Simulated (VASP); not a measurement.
# Li(111): what the settings do to the work function, part 4 of 5

How far does the level below the vacuum of Li(111) depend on the numerical settings, and how far on the functional?

VASP 6.6.1, plane waves and PAW; the level of theory is named at each step.

So far, highest filled level below the vacuum (eV): step 2 (the base run) 2.78; step 3 (another mesh, mesh points along a 3, k-mesh 3×3×1) 2.99; step 12 (a lower cutoff, ENCUT 280) 2.78; step 13 (another smearing width, SIGMA 0.02) 2.75.

## Step 14: Another smearing width, SIGMA 0.4

Level of this step: PBEsol; plane waves and PAW (Li) (VASP).

INCAR

```
SYSTEM = Li
PREC = Normal
ENCUT = 350
EDIFF = 1E-06
NELM = 120
ISMEAR = 1
SIGMA = 0.4
LREAL = .FALSE.
ALGO = Normal
GGA = PS
NBANDS = 16
LORBIT = 11
LWAVE = .FALSE.
LCHARG = .FALSE.
KPAR = 4
IDIPOL = 3
LDIPOL = .TRUE.
DIPOL = 0.5 0.5 0.5
LVHAR = .TRUE.
LVACPOTAV = .TRUE.
```

POSCAR

```
Li
1.0
    4.9356053327      0.0000000000      0.0000000000
    2.4678026663      4.2743596012      0.0000000000
    0.0000000000      0.0000000000     28.0747621974
Li
11
Direct
    0.6666666667      0.6666666667      0.3205726174
    0.0000000000      0.0000000000      0.3564580939
    0.3333333333      0.3333333333      0.3923435704
    0.6666666667      0.6666666667      0.4282290470
    0.0000000000      0.0000000000      0.4641145235
    0.3333333333      0.3333333333      0.5000000000
    0.6666666667      0.6666666667      0.5358854765
    0.0000000000      0.0000000000      0.5717709530
    0.3333333333      0.3333333333      0.6076564296
    0.6666666667      0.6666666667      0.6435419061
    0.0000000000      0.0000000000      0.6794273826
```

KPOINTS

```
Automatic mesh
0
Gamma
6 6 1
0 0 0
```

PAW data sets: Li (PBE family, release 64).

Command:

```
mpirun -np 4 vasp_std
```

What it wrote:

```text
[... set-up lines as in an earlier step ...]
 entering main loop
       N       E                     dE             d eps       ncg     rms          rms(c)
DAV:   1    -0.548098238076E+01   -0.54810E+01   -0.18534E+03   224   0.274E+02
DAV:   2    -0.212821399556E+02   -0.15801E+02   -0.14491E+02   336   0.442E+01
DAV:   3    -0.222159052331E+02   -0.93377E+00   -0.92024E+00   304   0.110E+01
DAV:   4    -0.222609675624E+02   -0.45062E-01   -0.45054E-01   368   0.274E+00
[...]
DAV:  21    -0.200241900245E+02   -0.37662E-05   -0.28666E-07   224   0.103E-03    0.219E-04
DAV:  22    -0.200241914840E+02   -0.14595E-05   -0.12462E-07   232   0.641E-04    0.322E-05
DAV:  23    -0.200241915125E+02   -0.28532E-07   -0.70748E-09   264   0.308E-04
 [... a notice as in an earlier step ...]

   1 F= -.20024192E+02 E0= -.20018459E+02  d E =-.171980E-01
```

Run time: 10 s. Hardware: 4 MPI ranks of Intel Xeon 6975P-C (Granite Rapids), shared host; peak memory 1 GiB.

OUTCAR, selected parts (step 14):

```text
  Total       -1.3798964     -1.3798964     -1.0380734      0.0000000      0.0000000      0.0000000
  in kB       -3.7327550     -3.7327550     -2.8080905      0.0000000      0.0000000      0.0000000
  external PRESSURE =      -3.4245335 kB  Pullay stress =       0.0000000 kB

 POSITION                                       TOTAL-FORCE (eV/Angst)
 -----------------------------------------------------------------------------------
      4.93561      2.84957      9.00000        -0.000000     -0.000000      0.022160
      0.00000      0.00000     10.00748         0.000000      0.000000      0.191913
      2.46780      1.42479     11.01495         0.000000      0.000000     -0.082468
      4.93561      2.84957     12.02243         0.000000      0.000000     -0.068300
      0.00000      0.00000     13.02990         0.000000     -0.000000      0.019153
      2.46780      1.42479     14.03738         0.000000     -0.000000      0.000000
      4.93561      2.84957     15.04486         0.000000     -0.000000     -0.019153
      0.00000      0.00000     16.05233        -0.000000     -0.000000      0.068300
      2.46780      1.42479     17.05981        -0.000000     -0.000000      0.082468
      4.93561      2.84957     18.06729        -0.000000     -0.000000     -0.191913
      0.00000      0.00000     19.07476         0.000000      0.000000     -0.022160
 -----------------------------------------------------------------------------------
    total drift:                                0.000000      0.000000      0.000000

  FREE ENERGIE OF THE ION-ELECTRON SYSTEM (eV)
  ---------------------------------------------------
  free  energy   TOTEN  =       -20.0241915125 eV

  energy  without entropy=      -20.0069934724  energy(sigma->0) =      -20.01845883

[... 2 parts as in an earlier step ...]

[... 1 further part left out ...]
[key lines of the parts left out:]
E-fermi :  -1.5279
```

This step gave:

```
electronic cycles                          : 23
Fermi energy                               : -1.528 eV
vacuum levels                              : 1.36, 1.36 eV
work functions of the upper and lower face : 2.888, 2.888 eV
highest filled level below the vacuum      : 2.888 eV
```

Against the base run its depth below the vacuum changes by +0.11 eV and the energy by +0.0 meV an atom.

## Step 15: The ladder

Times are for 4 MPI ranks of Intel Xeon 6975P-C (Granite Rapids), shared host. The runs compared:

```csv
no.,run,electronic cycles,cutoff used less the lowest (eV),pressure (GPa),highest filled level below the vacuum (eV),time,memory (GiB)
1,base run,22,140,-0.3355,2.778,11 s,1.0
2,series over the cutoff,22,0,-0.3418,2.777,5 s,0.65
3,series over the cutoff,22,70,-0.3354,2.778,7 s,0.79
4,series over the smearing,22,140,-0.3333,2.749,11 s,1.0
5,series over the smearing,23,140,-0.3425,2.888,10 s,1.0
```

## Step 16: Another level, functional LDA, disp none

This step: LDA; plane waves and PAW (Li) (VASP 6.6.1).

Beside the numerical settings stands the choice of exchange and correlation.

INCAR, as its differences from that of step 14:

```diff
@@ -6,6 +6,6 @@
 ISMEAR = 1
-SIGMA = 0.4
+SIGMA = 0.1
 LREAL = .FALSE.
 ALGO = Normal
-GGA = PS
+GGA = CA
 NBANDS = 16
```

POSCAR is that of step 14.

KPOINTS is that of step 14.

Command:

```
mpirun -np 4 vasp_std
```

What it wrote:

```text
[banner, memory and clock lines left out]
running    4 mpi-ranks, on    1 nodes
 distrk:  each k-point on    1 cores,    4 groups
 distr:  one band on    1 cores,    1 groups

 POSCAR found type information on POSCAR Li
 POSCAR found :  1 types and      11 ions
 [... a notice as in an earlier step ...]

 LDA part: xc-table for (Slater(with rela. corr.)+CA(PZ))
 , standard interpolation
 POSCAR, INCAR and KPOINTS ok, starting setup
 FFT: planning ... GRIDC
 FFT: planning ... GRID_SOFT
 FFT: planning ... GRID
 WAVECAR not read
 entering main loop
       N       E                     dE             d eps       ncg     rms          rms(c)
DAV:   1    -0.600827928116E+01   -0.60083E+01   -0.18568E+03   224   0.274E+02
DAV:   2    -0.218838629893E+02   -0.15876E+02   -0.14590E+02   336   0.443E+01
DAV:   3    -0.228491746102E+02   -0.96531E+00   -0.95346E+00   304   0.112E+01
DAV:   4    -0.228972234836E+02   -0.48049E-01   -0.48040E-01   360   0.277E+00
DAV:   5    -0.228987887137E+02   -0.15652E-02   -0.15652E-02   336   0.433E-01    0.222E+00
DAV:   6    -0.210241216141E+02    0.18747E+01   -0.54920E+00   240   0.442E+00    0.135E+00
DAV:   7    -0.207945467790E+02    0.22957E+00   -0.10151E+00   304   0.211E+00    0.701E-01
DAV:   8    -0.206196145283E+02    0.17493E+00   -0.32925E-01   288   0.133E+00    0.337E-01
DAV:   9    -0.206143358800E+02    0.52786E-02   -0.83777E-02   296   0.719E-01    0.164E-01
DAV:  10    -0.205966678495E+02    0.17668E-01   -0.68140E-02   288   0.517E-01    0.143E-01
DAV:  11    -0.205989801818E+02   -0.23123E-02   -0.11191E-02   304   0.227E-01    0.420E-02
DAV:  12    -0.205996041779E+02   -0.62400E-03   -0.23998E-03   272   0.117E-01    0.311E-02
DAV:  13    -0.206011540185E+02   -0.15498E-02   -0.69706E-04   264   0.615E-02    0.193E-02
DAV:  14    -0.206016211851E+02   -0.46717E-03   -0.47220E-04   280   0.483E-02    0.952E-03
DAV:  15    -0.206020094594E+02   -0.38827E-03   -0.21141E-04   256   0.274E-02    0.497E-03
DAV:  16    -0.206020785597E+02   -0.69100E-04   -0.19324E-05   264   0.111E-02    0.241E-03
DAV:  17    -0.206021246472E+02   -0.46088E-04   -0.14240E-05   296   0.687E-03    0.106E-03
DAV:  18    -0.206021333275E+02   -0.86803E-05   -0.30047E-06   312   0.347E-03    0.790E-04
DAV:  19    -0.206021576419E+02   -0.24314E-04   -0.16469E-06   272   0.224E-03    0.293E-04
DAV:  20    -0.206021640789E+02   -0.64370E-05   -0.38590E-07   248   0.103E-03    0.170E-04
DAV:  21    -0.206021685156E+02   -0.44367E-05   -0.42641E-07   232   0.851E-04    0.462E-05
DAV:  22    -0.206021686654E+02   -0.14980E-06   -0.75113E-09   272   0.229E-04
 [... a notice as in an earlier step ...]

   1 F= -.20602169E+02 E0= -.20601929E+02  d E =-.719127E-03
```

Elapsed: 8.2 s, on 4 MPI ranks; peak memory 0.84 GiB.

From OUTCAR (step 16):

```text
   NELECT =      11.0000    total number of electrons

 dipolmoment           0.000000      0.000000     -0.000000 electrons x Angstroem

 E-fermi :  -1.5273

 k-point     1 :       0.0000    0.0000    0.0000
  band No.  band energies     occupation
      1      -4.8898      2.00000
      2      -4.4117      2.00000
      3      -3.6074      2.00000
      4      -2.6179      2.00000
      5      -1.6139      2.00981
      6      -0.5501     -0.00000
      7       0.5503      0.00000
      8       0.8013      0.00000
      9       0.8013      0.00000
     10       0.8869      0.00000
    ...

  Total       -2.2456084     -2.2456084     -2.1009982      0.0000000     -0.0000000      0.0000000
  in kB       -6.0745909     -6.0745909     -5.6834061      0.0000000     -0.0000000      0.0000000
  external PRESSURE =      -5.9441960 kB  Pullay stress =       0.0000000 kB

 POSITION                                       TOTAL-FORCE (eV/Angst)
 -----------------------------------------------------------------------------------
      4.93561      2.84957      9.00000        -0.000000     -0.000000      0.104108
      0.00000      0.00000     10.00748         0.000000      0.000000      0.237302
      2.46780      1.42479     11.01495         0.000000      0.000000     -0.083075
      4.93561      2.84957     12.02243         0.000000      0.000000     -0.095239
      0.00000      0.00000     13.02990         0.000000     -0.000000      0.012133
      2.46780      1.42479     14.03738         0.000000     -0.000000     -0.000000
      4.93561      2.84957     15.04486        -0.000000     -0.000000     -0.012133
      0.00000      0.00000     16.05233        -0.000000     -0.000000      0.095239
      2.46780      1.42479     17.05981        -0.000000     -0.000000      0.083075
      4.93561      2.84957     18.06729        -0.000000     -0.000000     -0.237302
      0.00000      0.00000     19.07476         0.000000      0.000000     -0.104108
 -----------------------------------------------------------------------------------
    total drift:                                0.000000      0.000000      0.000000

  FREE ENERGIE OF THE ION-ELECTRON SYSTEM (eV)
  ---------------------------------------------------
  free  energy   TOTEN  =       -20.6021686654 eV

  energy  without entropy=      -20.6014495382  energy(sigma->0) =      -20.60192896

 vacuum level on the upper side and lower side of the slab         1.315         1.315

[... 9 parts as in an earlier step ...]

[... 8 further parts left out ...]
```

The PAW data sets were made with PBE, though LDA sets exist; this is a small mismatch.

Numbers from this step:

* electronic cycles: 22
* free energy (TOTEN): -20.60 eV
* energy at zero smearing: -20.60 eV
* Fermi energy: -1.527 eV
* vacuum levels: 1.315, 1.315 eV
* work functions of the upper and lower face: 2.842, 2.842 eV
* highest filled level below the vacuum: 2.842 eV

Force by atom:

```csv
atom,x (eV/Å),y (eV/Å),z (eV/Å),size
Li1,0.000,0.000,0.104,0.104
Li2,0.000,0.000,0.237,0.237
Li3,0.000,0.000,-0.083,0.083
Li4,0.000,0.000,-0.095,0.095
Li5,0.000,0.000,0.012,0.012
Li6,0.000,0.000,0.000,0.000
Li7,0.000,0.000,-0.012,0.012
Li8,0.000,0.000,0.095,0.095
Li9,0.000,0.000,0.083,0.083
Li10,0.000,0.000,-0.237,0.237
Li11,0.000,0.000,-0.104,0.104
```

Against the base run its depth below the vacuum changes by +0.06 eV.

## Step 17: Another level, functional PBE, disp none

This step: PBE; plane waves and PAW (Li) (VASP 6.6.1).

INCAR, as its differences from that of step 16:

```diff
@@ -9,3 +9,3 @@
 ALGO = Normal
-GGA = CA
+GGA = PE
 NBANDS = 16
```

POSCAR is that of step 16.

KPOINTS is that of step 16.

Command:

```
mpirun -np 4 vasp_std
```

What it wrote:

```text
[banner, memory and clock lines left out]
running    4 mpi-ranks, on    1 nodes
[...]
LDA part: xc-table for (Slater+PW92), standard interpolation
 POSCAR, INCAR and KPOINTS ok, starting setup
[...]
entering main loop
       N       E                     dE             d eps       ncg     rms          rms(c)
DAV:   1    -0.487443121843E+01   -0.48744E+01   -0.18526E+03   224   0.274E+02
DAV:   2    -0.206539594045E+02   -0.15780E+02   -0.14509E+02   336   0.441E+01
DAV:   3    -0.215896765946E+02   -0.93572E+00   -0.92497E+00   304   0.110E+01
DAV:   4    -0.216362201552E+02   -0.46544E-01   -0.46537E-01   368   0.277E+00
[...]
DAV:  20    -0.194195306857E+02   -0.54316E-05   -0.33149E-07   232   0.111E-03    0.207E-04
DAV:  21    -0.194195349101E+02   -0.42243E-05   -0.40818E-07   208   0.917E-04    0.388E-05
DAV:  22    -0.194195350783E+02   -0.16824E-06   -0.97296E-09   264   0.295E-04
 [... a notice as in an earlier step ...]

   1 F= -.19419535E+02 E0= -.19419423E+02  d E =-.336194E-03
```

Elapsed: 10 s, on 4 MPI ranks; peak memory 1 GiB; 38 s of CPU time.

Parts of OUTCAR (step 17):

```text
  Total       -1.2958035     -1.2958035     -1.3341005      0.0000000      0.0000000      0.0000000
  in kB       -3.5052756     -3.5052756     -3.6088728      0.0000000      0.0000000      0.0000000
  external PRESSURE =      -3.5398080 kB  Pullay stress =       0.0000000 kB

 POSITION                                       TOTAL-FORCE (eV/Angst)
 -----------------------------------------------------------------------------------
      4.93561      2.84957      9.00000         0.000000     -0.000000      0.064545
      0.00000      0.00000     10.00748        -0.000000      0.000000      0.202199
      2.46780      1.42479     11.01495         0.000000      0.000000     -0.100136
      4.93561      2.84957     12.02243         0.000000      0.000000     -0.091792
      0.00000      0.00000     13.02990        -0.000000      0.000000      0.013197
      2.46780      1.42479     14.03738         0.000000      0.000000     -0.000000
      4.93561      2.84957     15.04486         0.000000      0.000000     -0.013197
      0.00000      0.00000     16.05233        -0.000000      0.000000      0.091792
      2.46780      1.42479     17.05981        -0.000000      0.000000      0.100136
      4.93561      2.84957     18.06729         0.000000     -0.000000     -0.202199
      0.00000      0.00000     19.07476        -0.000000      0.000000     -0.064545
 -----------------------------------------------------------------------------------
    total drift:                                0.000000      0.000000      0.000000

  FREE ENERGIE OF THE ION-ELECTRON SYSTEM (eV)
  ---------------------------------------------------
  free  energy   TOTEN  =       -19.4195350783 eV

  energy  without entropy=      -19.4191988843  energy(sigma->0) =      -19.41942301

[... 2 parts as in an earlier step ...]

[... 1 further part left out ...]
[key lines of the parts left out:]
E-fermi :  -1.4392
```

Against the base run its depth below the vacuum changes by -0.02 eV.

## Step 18: Another level, functional RPBE, disp none

This step: RPBE; plane waves and PAW (Li) (VASP 6.6.1).

INCAR, as its differences from that of step 17:

```diff
@@ -9,3 +9,3 @@
 ALGO = Normal
-GGA = PE
+GGA = RP
 NBANDS = 16
```

POSCAR is that of step 17.

KPOINTS is that of step 17.

Command:

```
mpirun -np 4 vasp_std
```

What it wrote:

```text
[... set-up lines as in an earlier step ...]
 entering main loop
       N       E                     dE             d eps       ncg     rms          rms(c)
DAV:   1    -0.391072456410E+01   -0.39107E+01   -0.18488E+03   224   0.274E+02
DAV:   2    -0.196554338764E+02   -0.15745E+02   -0.14487E+02   336   0.440E+01
DAV:   3    -0.205776281845E+02   -0.92219E+00   -0.91172E+00   304   0.109E+01
DAV:   4    -0.206229202971E+02   -0.45292E-01   -0.45286E-01   368   0.275E+00
[...]
DAV:  20    -0.184385589743E+02   -0.72247E-05   -0.55525E-07   208   0.113E-03    0.919E-05
DAV:  21    -0.184385605565E+02   -0.15823E-05   -0.12417E-07   232   0.631E-04    0.281E-05
DAV:  22    -0.184385605916E+02   -0.35002E-07   -0.32219E-09   256   0.193E-04
 [... a notice as in an earlier step ...]

   1 F= -.18438561E+02 E0= -.18438453E+02  d E =-.323922E-03
```

Run time: 10 s. Hardware: 4 MPI ranks; peak memory 1 GiB; 38 s of CPU time.

Parts of OUTCAR (step 18):

```text
  Total       -0.6047651     -0.6047651     -0.7718052      0.0000000     -0.0000000      0.0000000
  in kB       -1.6359489     -1.6359489     -2.0878089      0.0000000     -0.0000000      0.0000000
  external PRESSURE =      -1.7865689 kB  Pullay stress =       0.0000000 kB

 POSITION                                       TOTAL-FORCE (eV/Angst)
 -----------------------------------------------------------------------------------
      4.93561      2.84957      9.00000         0.000000      0.000000      0.035455
      0.00000      0.00000     10.00748         0.000000      0.000000      0.176895
      2.46780      1.42479     11.01495        -0.000000     -0.000000     -0.112756
      4.93561      2.84957     12.02243        -0.000000     -0.000000     -0.089699
      0.00000      0.00000     13.02990         0.000000      0.000000      0.013465
      2.46780      1.42479     14.03738        -0.000000      0.000000      0.000000
      4.93561      2.84957     15.04486        -0.000000     -0.000000     -0.013465
      0.00000      0.00000     16.05233        -0.000000      0.000000      0.089699
      2.46780      1.42479     17.05981         0.000000      0.000000      0.112756
      4.93561      2.84957     18.06729        -0.000000     -0.000000     -0.176895
      0.00000      0.00000     19.07476        -0.000000      0.000000     -0.035455
 -----------------------------------------------------------------------------------
    total drift:                                0.000000      0.000000      0.000000

  FREE ENERGIE OF THE ION-ELECTRON SYSTEM (eV)
  ---------------------------------------------------
  free  energy   TOTEN  =       -18.4385605916 eV

  energy  without entropy=      -18.4382366697  energy(sigma->0) =      -18.43845262

[... 2 parts as in an earlier step ...]

[... 1 further part left out ...]
[key lines of the parts left out:]
E-fermi :  -1.3897
```

Against the base run its depth below the vacuum changes by -0.07 eV.

(Part 4 of 5 ends here.)

[Lines on the potential files, build, host, timing and source positions are cut from VASP's logs without a mark.]

[Logs are printed without paths, hosts, clocks, repeated set-up lines and the standing remarks that a program may print on its own settings, such as how far it seeks lower states.]

[Hosts, paths, dates, database ids (printed as entryN), source tags and the programs' standing remarks are cut or masked in the printed files.]

[Runs that stopped without an error message from VASP are left out.]

[In band tables of VASP the shares of atoms and orbitals are scaled to a sum of 1 inside the atoms' spheres.]
